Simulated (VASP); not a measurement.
All values below come from rev-vdW-DF2, VASP's PBE PAW potentials (set 64) (plane waves; VASP 6.6.1).

The input files of a VASP run:

**INCAR**
```
SYSTEM = NbC
PREC = Accurate
ENCUT = 520
EDIFF = 1E-7
NELM = 100
ALGO = Normal
LREAL = .FALSE.
LASPH = .TRUE.
ISMEAR = -5
GGA = MK
PARAM1 = 0.1234568
PARAM2 = 0.7114
ZAB_VDW = -1.8867
LUSE_VDW = .TRUE.
AGGAC = 0.0
LMAXMIX = 4
LWAVE = .FALSE.
LCHARG = .TRUE.
LORBIT = 11
NEDOS = 601
ISIF = 2
```

POSCAR:
```
NbC
1.0
  0.0000000000   2.2358585826   2.2358585826
  2.2358585826   0.0000000000   2.2358585826
  2.2358585826   2.2358585826   0.0000000000
Nb C
1 1
Cart
  0.0000000000   0.0000000000   0.0000000000
  2.2358585826   2.2358585826   2.2358585826
```

KPOINTS:
```
Automatic mesh
0
Gamma
16 16 16
0 0 0
```

POTCAR, in this order: Nb_sv C (PBE.64 set). Program: vasp_std.

### Question
Estimate the energy per atom (σ→0), band gap (on the k-mesh).

### Answer

```json
{
 "energy per atom (σ→0)": "-8.684 eV/atom",
 "band gap (on the k-mesh)": "none (metal, semimetal or under 0.01 eV)"
}
```

**OSZICAR**
```
...
DAV:  10    -0.173677568762E+02   -0.38943E-03   -0.10766E-03  5000   0.419E-01    0.998E-02
DAV:  11    -0.173676656651E+02    0.91211E-04   -0.36692E-04  4356   0.145E-01    0.232E-02
DAV:  12    -0.173676686448E+02   -0.29798E-05   -0.26773E-05  5664   0.669E-02    0.660E-03
DAV:  13    -0.173676690085E+02   -0.36365E-06   -0.48819E-07  4676   0.737E-03    0.502E-03
DAV:  14    -0.173676692265E+02   -0.21800E-06   -0.31340E-07  3764   0.956E-03    0.844E-04
DAV:  15    -0.173676693389E+02   -0.11239E-06   -0.46259E-08  2336   0.304E-03    0.419E-04
DAV:  16    -0.173676693322E+02    0.66868E-08   -0.75323E-09  2232   0.144E-03
   1 F= -.17367669E+02 E0= -.17367669E+02  d E =0.000000E+00
```

The compound is NbC in the rock salt structure. It was relaxed first. The electron count is odd and the run is not spin-polarised, which forces a metal.
